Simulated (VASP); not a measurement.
These are PBEsol GGA, VASP's PBE PAW potentials (set 64) (plane waves; VASP) values and carry that method's errors.

The input files of a VASP run:

### INCAR
```
# general
SYSTEM  = TaSb
PREC    = Accurate
ENCUT   = 400
LREAL   = .FALSE.
LASPH   = .TRUE.

# electronic loop
EDIFF   = 1E-6
NELM    = 100
ALGO    = Normal
LMAXMIX = 6

# smearing
ISMEAR  = 1
SIGMA   = 0.1

# functional
GGA     = PS

# ions
IBRION  = 2
NSW     = 60
ISIF    = 3
EDIFFG  = -0.01

# output
LWAVE   = .FALSE.
LCHARG  = .FALSE.
```

File KPOINTS:
```
Automatic mesh
0
Gamma
10 10 10
0 0 0
```

POSCAR:
```
TaSb
1
    3.3758970160     0.0000000000    -0.0000000000
    0.0000000000     3.3758970160     0.0000000000
   -0.0000000000     0.0000000000     3.3758970160
Ta Sb
1 1
Direct
  0.0000000000   0.0000000000   0.0000000000
  0.5000000000   0.5000000000   0.5000000000
```

POTCAR, in this order: Ta_pv Sb (PBE.64 set). Program: vasp_std.

Output of the run:

OUTCAR:
```
 ion  position               nearest neighbor table
   1  0.000  0.000  0.000-   2 2.92   2 2.92   2 2.92   2 2.92   2 2.92   2 2.92   2 2.92   2 2.92
  LATTYP: Found a simple cubic cell.
 ALAT       =     3.3758970160
 Subroutine PRICEL returns:
 Original cell was already a primitive cell.
 Subroutine GETGRP returns: Found 48 space group operations
The static configuration has the point symmetry O_h .
The dynamic configuration has the point symmetry O_h .
 Subroutine INISYM returns: Found 48 space group operations
 Subroutine IBZKPT returns following result:
 Found     56 irreducible k-points:

 Following reciprocal coordinates:
            Coordinates               Weight
  0.000000  0.000000  0.000000      1.000000
  0.100000  0.000000  0.000000      6.000000
  0.200000  0.000000  0.000000      6.000000
  0.300000  0.000000  0.000000      6.000000
  0.400000  0.000000  0.000000      6.000000
  0.500000  0.000000  0.000000      3.000000
  0.100000  0.100000  0.000000     12.000000
  0.200000  0.100000  0.000000     24.000000
  0.300000  0.100000  0.000000     24.000000
  0.400000  0.100000  0.000000     24.000000
  0.500000  0.100000  0.000000     12.000000
  0.200000  0.200000  0.000000     12.000000
  0.300000  0.200000  0.000000     24.000000
  0.400000  0.200000  0.000000     24.000000
  0.500000  0.200000  0.000000     12.000000
  0.300000  0.300000  0.000000     12.000000
  0.400000  0.300000  0.000000     24.000000
  0.500000  0.300000  0.000000     12.000000
  0.400000  0.400000  0.000000     12.000000
  0.500000  0.400000  0.000000     12.000000
  0.500000  0.500000  0.000000      3.000000
  0.100000  0.100000  0.100000      8.000000
  0.200000  0.100000  0.100000     24.000000
  0.300000  0.100000  0.100000     24.000000
  0.400000  0.100000  0.100000     24.000000
  0.500000  0.100000  0.100000     12.000000
  0.200000  0.200000  0.100000     24.000000
  0.300000  0.200000  0.100000     48.000000
  0.400000  0.200000  0.100000     48.000000
  0.500000  0.200000  0.100000     24.000000
  0.300000  0.300000  0.100000     24.000000
  0.400000  0.300000  0.100000     48.000000
  0.500000  0.300000  0.100000     24.000000
  0.400000  0.400000  0.100000     24.000000
  0.500000  0.400000  0.100000     24.000000
  0.500000  0.500000  0.100000      6.000000
  0.200000  0.200000  0.200000      8.000000
  0.300000  0.200000  0.200000     24.000000
  0.400000  0.200000  0.200000     24.000000
  0.500000  0.200000  0.200000     12.000000
   k-points           NKPTS =     56   k-points in BZ     NKDIM =     56   number of bands    NBANDS=     12
   number of dos      NEDOS =    301   number of ions     NIONS =      2
   total plane-waves  NPLWV =  13824
   dimension x,y,z NGX =    24 NGY =   24 NGZ =   24
   dimension x,y,z NGXF=    48 NGYF=   48 NGZF=   48
   ions per type =               1   1
   PREC   = accura    normal or accurate (medium, high low for compatibility)
   ISTART =      0    job   : 0-new  1-cont  2-samecut
   ICHARG =      2    charge: 1-file 2-atom 10-const
   ISPIN  =      1    spin polarized calculation?
   LNONCOLLINEAR =      F non collinear calculations
   LSORBIT =      F    spin-orbit coupling
   INIWAV =      1    electr: 0-lowe 1-rand  2-diag
   ENCUT  =  400.0 eV  29.40 Ry    5.42 a.u.   5.51  5.51  5.51*2*pi/ulx,y,z
   NELM   =    100;   NELMIN=  2; NELMDL= -5     # of ELM steps
   EDIFF  = 0.1E-05   stopping-criterion for ELM
   LREAL  =      F    real-space projection
   NLSPLINE    = F    spline interpolate recip. space projectors
   LMAXMIX     =    6 max onsite mixed and CHGCAR
   VOSKOWN=      0    Vosko Wilk Nusair interpolation
...
```

### OSZICAR
```
       N       E                     dE             d eps       ncg     rms          rms(c)
DAV:   1     0.714247387439E+02    0.71425E+02   -0.69513E+03  1360   0.997E+02
DAV:   2    -0.149157768490E+02   -0.86341E+02   -0.83068E+02  1624   0.248E+02
DAV:   3    -0.176138946261E+02   -0.26981E+01   -0.26265E+01  1700   0.417E+01
DAV:   4    -0.176545143814E+02   -0.40620E-01   -0.40433E-01  1624   0.533E+00
DAV:   5    -0.176552639262E+02   -0.74954E-03   -0.74928E-03  1656   0.708E-01    0.129E+01
DAV:   6    -0.170064019844E+02    0.64886E+00   -0.16690E+00  1524   0.110E+01    0.545E+00
DAV:   7    -0.169544764170E+02    0.51926E-01   -0.92713E-02  1656   0.273E+00    0.236E+00
DAV:   8    -0.169413563396E+02    0.13120E-01   -0.20060E-02  1504   0.978E-01    0.142E-01
DAV:   9    -0.169412735095E+02    0.82830E-04   -0.66864E-04  1588   0.221E-01    0.659E-02
DAV:  10    -0.169412477392E+02    0.25770E-04   -0.47557E-05  1628   0.787E-02    0.202E-02
DAV:  11    -0.169412464650E+02    0.12742E-05   -0.16120E-06  1356   0.114E-02    0.514E-03
DAV:  12    -0.169412456327E+02    0.83230E-06   -0.20525E-07   780   0.500E-03
   1 F= -.16941246E+02 E0= -.16940977E+02  d E =-.169412E+02
       N       E                     dE             d eps       ncg     rms          rms(c)
DAV:   1    -0.169423591086E+02   -0.11126E-02   -0.36660E-02  1376   0.228E+00    0.282E-01
DAV:   2    -0.169413445574E+02    0.10146E-02   -0.20348E-03  1376   0.470E-01    0.845E-02
DAV:   3    -0.169411804912E+02    0.16407E-03   -0.24845E-04  1592   0.156E-01    0.270E-02
DAV:   4    -0.169411537075E+02    0.26784E-04   -0.71976E-05  1536   0.764E-02    0.137E-02
DAV:   5    -0.169411536001E+02    0.10743E-06   -0.20023E-06  1320   0.132E-02
   2 F= -.16941154E+02 E0= -.16940871E+02  d E =0.920327E-04
       N       E                     dE             d eps       ncg     rms          rms(c)
DAV:   1    -0.169418062197E+02   -0.65251E-03   -0.16105E-02  1376   0.151E+00    0.188E-01
DAV:   2    -0.169413640284E+02    0.44219E-03   -0.88218E-04  1372   0.311E-01    0.566E-02
DAV:   3    -0.169412921825E+02    0.71846E-04   -0.11104E-04  1580   0.104E-01    0.178E-02
DAV:   4    -0.169412821794E+02    0.10003E-04   -0.31191E-05  1528   0.502E-02    0.894E-03
DAV:   5    -0.169412828058E+02   -0.62644E-06   -0.79696E-07   800   0.882E-03
   3 F= -.16941283E+02 E0= -.16941009E+02  d E =-.371731E-04
```

File OUTCAR:
```
------------------------ aborting loop because EDIFF is reached ----------------------------------------
  FORCE on cell =-STRESS in cart. coord.  units (eV):
  Direction    XX          YY          ZZ          XY          YZ          ZX
  --------------------------------------------------------------------------------------
  Total        0.0001360      0.0001360      0.0001360     -0.0000000     -0.0000000     -0.0000000
  in kB        0.0056574      0.0056574      0.0056574     -0.0000000     -0.0000000     -0.0000000
  external PRESSURE =       0.0056574 kB  Pullay stress =       0.0000000 kB
  volume of cell :       38.53
      direct lattice vectors                 reciprocal lattice vectors
     3.377410980  0.000000000 -0.000000000     0.296084784  0.000000000 -0.000000000
    -0.000000000  3.377410980  0.000000000    -0.000000000  0.296084784  0.000000000
     0.000000000  0.000000000  3.377410980     0.000000000 -0.000000000  0.296084784
 POSITION                                       TOTAL-FORCE (eV/Angst)
 -----------------------------------------------------------------------------------
      0.00000      0.00000      0.00000         0.000000      0.000000      0.000000
      1.68871      1.68871      1.68871        -0.000000      0.000000      0.000000
 -----------------------------------------------------------------------------------
    total drift:                               -0.000000      0.000000      0.000000
  FREE ENERGIE OF THE ION-ELECTRON SYSTEM (eV)
  ---------------------------------------------------
  free  energy   TOTEN  =       -16.9412828058 eV

  energy  without entropy=      -16.9404622041  energy(sigma->0) =      -16.94100927

 reached required accuracy - stopping structural energy minimisation
```
(Selected blocks of OUTCAR.)

File CONTCAR:
```
TaSb
   1.00000000000000
     3.3774109802806986    0.0000000000000000   -0.0000000000000000
    -0.0000000000000000    3.3774109802806986    0.0000000000000000
     0.0000000000000000    0.0000000000000000    3.3774109802806986
  Ta              Sb
     1     1
Direct
     0.0000000000000000    0.0000000000000000    0.0000000000000000
     0.5000000000000000    0.5000000000000000    0.5000000000000000
```

**OUTCAR**
```
 val. band max:        9.2777470036   @ k =   0.4000   0.3000   0.3000

 cond. band min:       9.3272014132   @ k =   0.5000   0.2000   0.2000


 Fermi energy:         9.2950009607

 k-point     1 :       0.0000    0.0000    0.0000
  band No.  band energies     occupation
      1     -25.3597      2.00000
      2     -25.3597      2.00000
      3     -25.3597      2.00000
      4      -3.8360      2.00000
      5       6.7733      2.00000
      6       6.7733      2.00000
      7       9.9144     -0.00000
      8       9.9144     -0.00000
      9       9.9144     -0.00000
     10      11.0967     -0.00000
     11      11.0967     -0.00000
     12      11.0967     -0.00000

 k-point     2 :       0.1000    0.0000    0.0000
  band No.  band energies     occupation
      1     -25.3769      2.00000
      2     -25.3578      2.00000
      3     -25.3578      2.00000
      4      -3.6826      2.00000
      5       6.4513      2.00000
      6       6.8291      2.00000
      7       9.3474      0.23421
      8       9.3474      0.23421
      9       9.5546     -0.00149
     10      11.1064     -0.00000
     11      11.7769      0.00000
     12      11.7769      0.00000

 k-point     3 :       0.2000    0.0000    0.0000
  band No.  band energies     occupation
      1     -25.4216      2.00000
      2     -25.3530      2.00000
      3     -25.3530      2.00000
      4      -3.2343      2.00000
      5       5.2835      2.00000
      6       6.9831      2.00000
      7       8.5690      2.00000
      8       8.5690      2.00000
      9       9.6603     -0.00000
     10      11.1319     -0.00000
     11      12.9149      0.00000
     12      12.9149      0.00000

 k-point     4 :       0.3000    0.0000    0.0000
  band No.  band energies     occupation
      1     -25.4764      2.00000
      2     -25.3471      2.00000
      3     -25.3471      2.00000
      4      -2.5314      2.00000
      5       3.6886      2.00000
      6       7.1921      2.00000
...
```

Unless said otherwise, spin-orbit coupling is left out, though it shifts the bands of the heavy elements here.

The structure was generated: TaSb was put into the CsCl type type (Pm-3m), which need not be its known phase. This run relaxes it. Symmetry was kept, so distortions that lower it aren't found. The start is the result of an earlier pass.
